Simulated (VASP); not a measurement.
Computed with PBEsol GGA, VASP's PBE PAW potentials (set 64) (plane waves; VASP 6.6.1).

The input files of a VASP run:

POSCAR:
```
ZnSe
1
    5.7910047314     0.0000000000     0.0000000000
    0.0000000000     4.1064247233     0.0000000000
    0.0000000000     0.0000000000     3.8911364368
Zn Se
2 2
Direct
  0.0000000000   1.0000000000   0.0000000000
  0.5000000000   0.5000000000   0.5000000000
  0.2500000000   1.0000000000   0.5000000000
  0.7500000000   0.5000000000   1.0000000000
```

**INCAR**
```
ALGO=Normal
EDIFF=1E-6
EDIFFG=-0.01
ENCUT=500
GGA=PS
IBRION=2
ISIF=3
ISMEAR=0
LASPH=.TRUE.
LATTICE_CONSTRAINTS=.FALSE. .FALSE. .TRUE.
LCHARG=.FALSE.
LMAXMIX=4
LREAL=.FALSE.
LWAVE=.FALSE.
NELM=100
NSW=30
PREC=Accurate
SIGMA=0.05
SYSTEM=ZnSe
```

File KPOINTS:
```
Automatic mesh
0
gamma
4 6 6
```

POTCAR, in this order: Zn Se (PBE.64 set). Program: vasp_std.

The run wrote:

File OSZICAR:
```
       N       E                     dE             d eps       ncg     rms          rms(c)
DAV:   1     0.220996879959E+03    0.22100E+03   -0.17091E+04  2112   0.182E+03
DAV:   2     0.581976510898E+01   -0.21518E+03   -0.20988E+03  2232   0.359E+02
DAV:   3    -0.137182273461E+02   -0.19538E+02   -0.19439E+02  2532   0.108E+02
DAV:   4    -0.140907620742E+02   -0.37253E+00   -0.37218E+00  2340   0.153E+01
DAV:   5    -0.140938326950E+02   -0.30706E-02   -0.30704E-02  2502   0.134E+00    0.673E+00
DAV:   6    -0.134877941236E+02    0.60604E+00   -0.17657E+00  2744   0.389E+01    0.518E+00
DAV:   7    -0.134823246581E+02    0.54695E-02   -0.99548E-01  2208   0.634E+00    0.212E+00
DAV:   8    -0.134773382247E+02    0.49864E-02   -0.28930E-02  2668   0.270E+00    0.676E-01
DAV:   9    -0.134765804464E+02    0.75778E-03   -0.70516E-03  2500   0.168E+00    0.107E-01
DAV:  10    -0.134766192034E+02   -0.38757E-04   -0.62964E-04  2424   0.353E-01    0.617E-02
DAV:  11    -0.134766899416E+02   -0.70738E-04   -0.19321E-04  2430   0.137E-01    0.138E-02
DAV:  12    -0.134766869975E+02    0.29441E-05   -0.64506E-05  2896   0.151E-01    0.487E-03
DAV:  13    -0.134766880117E+02   -0.10142E-05   -0.68749E-06  2250   0.274E-02    0.274E-03
DAV:  14    -0.134766878087E+02    0.20302E-06   -0.81404E-07  1464   0.119E-02
   1 F= -.13476688E+02 E0= -.13476688E+02  d E =-.134767E+02
       N       E                     dE             d eps       ncg     rms          rms(c)
DAV:   1    -0.135458299084E+02   -0.69142E-01   -0.33224E+00  2394   0.192E+01    0.188E+00
DAV:   2    -0.135020939502E+02    0.43736E-01   -0.32528E-01  2442   0.990E+00    0.811E-01
DAV:   3    -0.134916644873E+02    0.10429E-01   -0.14588E-02  2302   0.117E+00    0.401E-01
DAV:   4    -0.134885829647E+02    0.30815E-02   -0.48187E-03  2290   0.674E-01    0.832E-02
DAV:   5    -0.134885815074E+02    0.14574E-05   -0.14055E-03  2370   0.427E-01    0.319E-02
DAV:   6    -0.134885915190E+02   -0.10012E-04   -0.14734E-04  2304   0.151E-01    0.182E-02
DAV:   7    -0.134885916236E+02   -0.10457E-06   -0.13865E-05  2424   0.856E-02    0.491E-03
DAV:   8    -0.134885920398E+02   -0.41624E-06   -0.43793E-06  1942   0.326E-02
   2 F= -.13488592E+02 E0= -.13488592E+02  d E =-.119042E-01
       N       E                     dE             d eps       ncg     rms          rms(c)
DAV:   1    -0.134886919959E+02   -0.10037E-03   -0.48377E-03  2394   0.709E-01    0.724E-02
DAV:   2    -0.134886258285E+02    0.66167E-04   -0.48521E-04  2454   0.397E-01    0.307E-02
DAV:   3    -0.134886101743E+02    0.15654E-04   -0.22924E-05  2288   0.484E-02    0.151E-02
DAV:   4    -0.134886054892E+02    0.46851E-05   -0.74042E-06  2258   0.257E-02    0.343E-03
DAV:   5    -0.134886054559E+02    0.33232E-07   -0.18061E-06  1232   0.177E-02
   3 F= -.13488605E+02 E0= -.13488605E+02  d E =-.119176E-01
       N       E                     dE             d eps       ncg     rms          rms(c)
DAV:   1    -0.134922375228E+02   -0.36320E-02   -0.18784E-01  2406   0.409E+00    0.381E-01
DAV:   2    -0.134902055729E+02    0.20319E-02   -0.12993E-02  2462   0.208E+00    0.163E-01
DAV:   3    -0.134897971113E+02    0.40846E-03   -0.70320E-04  2250   0.249E-01    0.786E-02
DAV:   4    -0.134896834891E+02    0.11362E-03   -0.15929E-04  2330   0.119E-01    0.196E-02
DAV:   5    -0.134896816583E+02    0.18308E-05   -0.43774E-05  2510   0.966E-02    0.606E-03
DAV:   6    -0.134896821691E+02   -0.51081E-06   -0.10762E-05  2076   0.447E-02    0.352E-03
DAV:   7    -0.134896820440E+02    0.12511E-06   -0.99108E-07  1068   0.150E-02
   4 F= -.13489682E+02 E0= -.13489682E+02  d E =-.107659E-02
       N       E                     dE             d eps       ncg     rms          rms(c)
DAV:   1    -0.134919714353E+02   -0.22893E-02   -0.13232E-01  2412   0.345E+00    0.320E-01
DAV:   2    -0.134905341422E+02    0.14373E-02   -0.92157E-03  2462   0.175E+00    0.136E-01
DAV:   3    -0.134902463570E+02    0.28779E-03   -0.49604E-04  2256   0.209E-01    0.660E-02
DAV:   4    -0.134901661148E+02    0.80242E-04   -0.11257E-04  2310   0.100E-01    0.164E-02
DAV:   5    -0.134901648299E+02    0.12850E-05   -0.30917E-05  2540   0.817E-02    0.513E-03
DAV:   6    -0.134901651806E+02   -0.35076E-06   -0.76280E-06  1968   0.378E-02
   5 F= -.13490165E+02 E0= -.13490165E+02  d E =-.155972E-02
       N       E                     dE             d eps       ncg     rms          rms(c)
DAV:   1    -0.134972373417E+02   -0.70725E-02   -0.52793E-01  2412   0.685E+00    0.642E-01
DAV:   2    -0.134914602562E+02    0.57771E-02   -0.36966E-02  2454   0.354E+00    0.273E-01
DAV:   3    -0.134903053551E+02    0.11549E-02   -0.20237E-03  2256   0.428E-01    0.132E-01
DAV:   4    -0.134899811754E+02    0.32418E-03   -0.45698E-04  2316   0.203E-01    0.332E-02
DAV:   5    -0.134899759394E+02    0.52360E-05   -0.12461E-04  2548   0.167E-01    0.106E-02
DAV:   6    -0.134899775144E+02   -0.15750E-05   -0.32127E-05  2330   0.779E-02    0.586E-03
DAV:   7    -0.134899773405E+02    0.17394E-06   -0.28811E-06  1320   0.254E-02
   6 F= -.13489977E+02 E0= -.13489977E+02  d E =-.137188E-02
       N       E                     dE             d eps       ncg     rms          rms(c)
DAV:   1    -0.134933860129E+02   -0.34085E-02   -0.22642E-01  2412   0.456E+00    0.419E-01
DAV:   2    -0.134909209252E+02    0.24651E-02   -0.15584E-02  2454   0.226E+00    0.179E-01
DAV:   3    -0.134904172850E+02    0.50364E-03   -0.83526E-04  2268   0.264E-01    0.867E-02
DAV:   4    -0.134902755855E+02    0.14170E-03   -0.18765E-04  2328   0.130E-01    0.213E-02
DAV:   5    -0.134902736966E+02    0.18889E-05   -0.51494E-05  2514   0.101E-01    0.624E-03
DAV:   6    -0.134902745184E+02   -0.82184E-06   -0.12097E-05  2118   0.461E-02    0.392E-03
DAV:   7    -0.134902747218E+02   -0.20338E-06   -0.11594E-06  1074   0.168E-02
   7 F= -.13490275E+02 E0= -.13490275E+02  d E =-.166927E-02
       N       E                     dE             d eps       ncg     rms          rms(c)
DAV:   1    -0.134903658837E+02   -0.91365E-04   -0.69846E-03  2418   0.787E-01    0.738E-02
DAV:   2    -0.134902892268E+02    0.76657E-04   -0.47862E-04  2460   0.399E-01    0.315E-02
DAV:   3    -0.134902740694E+02    0.15157E-04   -0.26368E-05  2268   0.479E-02    0.152E-02
DAV:   4    -0.134902700637E+02    0.40058E-05   -0.58936E-06  2316   0.230E-02    0.384E-03
DAV:   5    -0.134902699405E+02    0.12318E-06   -0.13378E-06  1100   0.181E-02
   8 F= -.13490270E+02 E0= -.13490270E+02  d E =-.166448E-02
```

OUTCAR:
```
------------------------ aborting loop because EDIFF is reached ----------------------------------------
  FORCE on cell =-STRESS in cart. coord.  units (eV):
  Direction    XX          YY          ZZ          XY          YZ          ZX
  --------------------------------------------------------------------------------------
  Total       -1.5949458     -2.1528823      0.0166040      0.0000000      0.0000000      0.0000000
  in kB      -27.4600753    -37.0660304      0.2858694      0.0000000      0.0000000      0.0000000
  external PRESSURE =     -21.4134121 kB  Pullay stress =       0.0000000 kB
  volume of cell :       93.06
      direct lattice vectors                 reciprocal lattice vectors
     5.791004731  0.000000000  0.000000000     0.172681606  0.000000000  0.000000000
     0.000000000  4.106424723  0.000000000     0.000000000  0.243520840  0.000000000
     0.000000000  0.000000000  3.913244759     0.000000000  0.000000000  0.255542411
  FREE ENERGIE OF THE ION-ELECTRON SYSTEM (eV)
  ---------------------------------------------------
  free  energy   TOTEN  =       -13.4902699405 eV

  energy  without entropy=      -13.4902699405  energy(sigma->0) =      -13.49026994

 reached required accuracy - stopping structural energy minimisation
```
(Selected blocks of OUTCAR.)

**CONTCAR**
```
ZnSe
   1.00000000000000
     5.7910047314000002    0.0000000000000000    0.0000000000000000
     0.0000000000000000    4.1064247233000000    0.0000000000000000
     0.0000000000000000    0.0000000000000000    3.9132447592496775
  Zn              Se
     2     2
Direct
     0.9961889280310057    1.0000000000000000    0.0000000000000000
     0.4961889280310057    0.5000000000000000    0.5000000000000000
     0.2538110719689943    0.0000000000000000    0.5000000000000000
     0.7538110719689943    0.5000000000000000    1.0000000000000000
```

**OUTCAR**
```
 val. band max:        1.4760378992   @ k =   0.0000   0.0000   0.0000

 cond. band min:       2.3630610259   @ k =   0.0000   0.0000   0.0000


 Fermi energy:         1.6770247211

 k-point     1 :       0.0000    0.0000    0.0000
  band No.  band energies     occupation
      1     -11.8391      2.00000
      2     -10.8451      2.00000
      3      -5.1802      2.00000
      4      -5.1795      2.00000
      5      -5.1589      2.00000
      6      -5.1361      2.00000
      7      -4.9405      2.00000
      8      -4.9210      2.00000
      9      -4.8264      2.00000
     10      -4.8209      2.00000
     11      -4.7789      2.00000
     12      -4.6707      2.00000
     13      -3.4715      2.00000
     14      -0.9859      2.00000
     15      -0.4939      2.00000
     16       1.1962      2.00000
     17       1.2296      2.00000
     18       1.4760      2.00000
     19       2.3631      0.00000
     20       4.0676      0.00000
     21       5.0027      0.00000
     22       6.7620      0.00000

 k-point     2 :       0.2500    0.0000    0.0000
  band No.  band energies     occupation
      1     -11.7126      2.00000
      2     -11.0138      2.00000
      3      -5.1865      2.00000
      4      -5.1527      2.00000
      5      -5.1488      2.00000
      6      -5.1322      2.00000
      7      -4.9787      2.00000
      8      -4.9676      2.00000
      9      -4.8377      2.00000
     10      -4.8148      2.00000
     11      -4.7957      2.00000
     12      -4.7850      2.00000
     13      -2.8881      2.00000
     14      -0.7324      2.00000
     15      -0.2600      2.00000
     16      -0.1064      2.00000
     17       0.7648      2.00000
     18       1.1013      2.00000
     19       3.8010      0.00000
     20       4.3376      0.00000
     21       5.2208      0.00000
     22       6.3575      0.00000

 k-point     3 :       0.5000    0.0000    0.0000
  band No.  band energies     occupation
      1     -11.3839      2.00000
...
```

The compound is ZnSe in the zinc blende structure. This cell is a film held at an in-plane strain of +3 % and +3 %. Symmetry was kept, so distortions that lower it aren't found.
